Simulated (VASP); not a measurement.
Method: vdW-DF2, VASP's PBE PAW potentials (set 64) (plane waves; VASP).

The input files of a VASP run:

KPOINTS:
```
Automatic mesh
0
Gamma
15 15 6
0 0 0
```

### INCAR
```
SYSTEM = Zn
PREC = Accurate; ENCUT = 520; LREAL = .False.
LASPH = .True.
EDIFF = 1E-7; NELM = 100; ALGO = Normal
LMAXMIX = 4
ISMEAR = 1; SIGMA = 0.1
GGA = ML; LUSE_VDW = .True.; AGGAC = 0.0
ZAB_VDW = -1.8867
IBRION = 2; NSW = 30; ISIF = 4
EDIFFG = -0.01
LWAVE = .False.; LCHARG = .False.
```

### POSCAR
```
Zn
1
    1.3455465523    -2.3305554221     0.0000000000
    1.3455465523     2.3305554221     0.0000000000
    0.0000000000     0.0000000000     6.2184050359
Zn
2
Direct
  0.3333330000   0.6666670000   0.2500000000
  0.6666670000   0.3333330000   0.7500000000
```

POTCAR, in this order: Zn (PBE.64 set). Program: vasp_std.

What VASP printed:

File OUTCAR:
```
 ion  position               nearest neighbor table
   1  0.333  0.667  0.250-
   2  0.667  0.333  0.750-
  LATTYP: Found a hexagonal cell.
 ALAT       =     2.6910934766
 C/A-ratio  =     2.3107354278
 Subroutine PRICEL returns:
 Original cell was already a primitive cell.
 Subroutine GETGRP returns: Found 24 space group operations
The static configuration has the point symmetry D_3d.
 The point group associated with its full space group is D_6h.
The dynamic configuration has the point symmetry D_3d.
 Subroutine INISYM returns: Found 24 space group operations
 Subroutine IBZKPT returns following result:
 Found    108 irreducible k-points:

 Following reciprocal coordinates:
            Coordinates               Weight
  0.000000  0.000000  0.000000      1.000000
  0.066667 -0.000000  0.000000      6.000000
  0.133333  0.000000  0.000000      6.000000
  0.200000 -0.000000  0.000000      6.000000
  0.266667  0.000000  0.000000      6.000000
  0.333333 -0.000000  0.000000      6.000000
  0.400000  0.000000  0.000000      6.000000
  0.466667 -0.000000  0.000000      6.000000
  0.066667  0.066667  0.000000      6.000000
  0.133333  0.066667  0.000000     12.000000
  0.200000  0.066667  0.000000     12.000000
  0.266667  0.066667  0.000000     12.000000
  0.333333  0.066667  0.000000     12.000000
  0.400000  0.066667  0.000000     12.000000
  0.466667  0.066667  0.000000      6.000000
  0.133333  0.133333  0.000000      6.000000
  0.200000  0.133333  0.000000     12.000000
  0.266667  0.133333  0.000000     12.000000
  0.333333  0.133333  0.000000     12.000000
  0.400000  0.133333  0.000000     12.000000
  0.200000  0.200000  0.000000      6.000000
  0.266667  0.200000  0.000000     12.000000
  0.333333  0.200000  0.000000     12.000000
  0.400000  0.200000  0.000000      6.000000
  0.266667  0.266667  0.000000      6.000000
  0.333333  0.266667  0.000000     12.000000
  0.333333  0.333333  0.000000      2.000000
  0.000000  0.000000  0.166667      2.000000
  0.066667 -0.000000  0.166667     12.000000
  0.133333  0.000000  0.166667     12.000000
  0.200000 -0.000000  0.166667     12.000000
  0.266667  0.000000  0.166667     12.000000
  0.333333 -0.000000  0.166667     12.000000
  0.400000  0.000000  0.166667     12.000000
  0.466667 -0.000000  0.166667     12.000000
  0.066667  0.066667  0.166667     12.000000
  0.133333  0.066667  0.166667     24.000000
  0.200000  0.066667  0.166667     24.000000
  0.266667  0.066667  0.166667     24.000000
  0.333333  0.066667  0.166667     24.000000
   k-points           NKPTS =    108   k-points in BZ     NKDIM =    108   number of bands    NBANDS=     16
   number of dos      NEDOS =    301   number of ions     NIONS =      2
   total plane-waves  NPLWV =  19200
   dimension x,y,z NGX =    20 NGY =   20 NGZ =   48
   dimension x,y,z NGXF=    40 NGYF=   40 NGZF=   96
   ions per type =               2
   PREC   = accura    normal or accurate (medium, high low for compatibility)
   ISTART =      0    job   : 0-new  1-cont  2-samecut
   ICHARG =      2    charge: 1-file 2-atom 10-const
   ISPIN  =      1    spin polarized calculation?
   LNONCOLLINEAR =      F non collinear calculations
   LSORBIT =      F    spin-orbit coupling
   INIWAV =      1    electr: 0-lowe 1-rand  2-diag
   ENCUT  =  520.0 eV  38.22 Ry    6.18 a.u.   5.00  5.00 11.56*2*pi/ulx,y,z
   NELM   =    100;   NELMIN=  2; NELMDL= -5     # of ELM steps
   EDIFF  = 0.1E-06   stopping-criterion for ELM
   LREAL  =      F    real-space projection
...
```

### OSZICAR
```
       N       E                     dE             d eps       ncg     rms          rms(c)
DAV:   1     0.106787147661E+03    0.10679E+03   -0.12844E+04  3472   0.218E+03
DAV:   2     0.809947081489E+01   -0.98688E+02   -0.97592E+02  3656   0.300E+02
DAV:   3     0.463299647925E+01   -0.34665E+01   -0.34628E+01  4288   0.679E+01
DAV:   4     0.461998307708E+01   -0.13013E-01   -0.13013E-01  3992   0.455E+00
DAV:   5     0.461996039579E+01   -0.22681E-04   -0.22681E-04  4168   0.152E-01    0.263E+00
DAV:   6     0.475242182887E+01    0.13246E+00   -0.70447E-01  3576   0.168E+01    0.176E+00
DAV:   7     0.475887601465E+01    0.64542E-02   -0.25739E-02  3864   0.255E+00    0.933E-01
DAV:   8     0.476082458236E+01    0.19486E-02   -0.70907E-03  3736   0.103E+00    0.598E-02
DAV:   9     0.476053146497E+01   -0.29312E-03   -0.93645E-04  4056   0.378E-01    0.353E-02
DAV:  10     0.476047697061E+01   -0.54494E-04   -0.16531E-04  3648   0.141E-01    0.894E-03
DAV:  11     0.476047788642E+01    0.91581E-06   -0.19723E-06  4264   0.166E-02    0.476E-03
DAV:  12     0.476047756125E+01   -0.32517E-06   -0.37487E-06  3592   0.210E-02    0.422E-04
DAV:  13     0.476047756187E+01    0.62073E-09   -0.10405E-07  3176   0.312E-03
   1 F= 0.47604776E+01 E0= 0.47605537E+01  d E =0.476048E+01
       N       E                     dE             d eps       ncg     rms          rms(c)
DAV:   1     0.476029424275E+01   -0.18332E-03   -0.33322E-03  3920   0.554E-01    0.764E-02
DAV:   2     0.476040192914E+01    0.10769E-03   -0.88859E-05  3688   0.162E-01    0.458E-02
DAV:   3     0.476045266170E+01    0.50733E-04   -0.77918E-05  4328   0.120E-01    0.539E-03
DAV:   4     0.476045215876E+01   -0.50294E-06   -0.13225E-05  3640   0.420E-02    0.362E-03
DAV:   5     0.476045206557E+01   -0.93185E-07   -0.47673E-07  3824   0.133E-02
   2 F= 0.47604521E+01 E0= 0.47605092E+01  d E =-.254963E-04
```

OUTCAR:
```
------------------------ aborting loop because EDIFF is reached ----------------------------------------
  FORCE on cell =-STRESS in cart. coord.  units (eV):
  Direction    XX          YY          ZZ          XY          YZ          ZX
  --------------------------------------------------------------------------------------
  Total       -0.0238982     -0.0238982      0.0038127      0.0000000     -0.0000000     -0.0000000
  in kB       -0.9817688     -0.9817691      0.1566301      0.0000000     -0.0000000     -0.0000000
  external PRESSURE =      -0.6023026 kB  Pullay stress =       0.0000000 kB
  volume of cell :       39.00
      direct lattice vectors                 reciprocal lattice vectors
     1.345089961 -2.329764582  0.000000000     0.371722349 -0.214613959 -0.000000000
     1.345089961  2.329764582  0.000000000     0.371722349  0.214613959  0.000000000
     0.000000000 -0.000000000  6.222627436     0.000000000  0.000000000  0.160703820
 POSITION                                       TOTAL-FORCE (eV/Angst)
 -----------------------------------------------------------------------------------
      1.34509      0.77659      1.55566         0.000000     -0.000000      0.000000
      1.34509     -0.77659      4.66697        -0.000000      0.000000      0.000000
 -----------------------------------------------------------------------------------
    total drift:                               -0.000000      0.000097      0.000001
  FREE ENERGIE OF THE ION-ELECTRON SYSTEM (eV)
  ---------------------------------------------------
  free  energy   TOTEN  =         4.7604520656 eV

  energy  without entropy=        4.7606235436  energy(sigma->0) =        4.76050922

 reached required accuracy - stopping structural energy minimisation
```
(Selected blocks of OUTCAR.)

### CONTCAR
```
Zn
   1.00000000000000
     1.3450899607646873   -2.3297645818443438    0.0000000000000000
     1.3450899607646873    2.3297645818443438    0.0000000000000000
     0.0000000000000000   -0.0000000000000000    6.2226274355170332
  Zn
     2
Direct
     0.3333330000000032    0.6666669999999968    0.2500000000000000
     0.6666669999999968    0.3333330000000032    0.7500000000000000
```

The compound is Zn in the hcp structure. This run relaxes the cell's shape and the atoms at fixed volume. The c/a ratio stays far above the measured one of zinc. Symmetry was kept, so distortions that lower it aren't found.
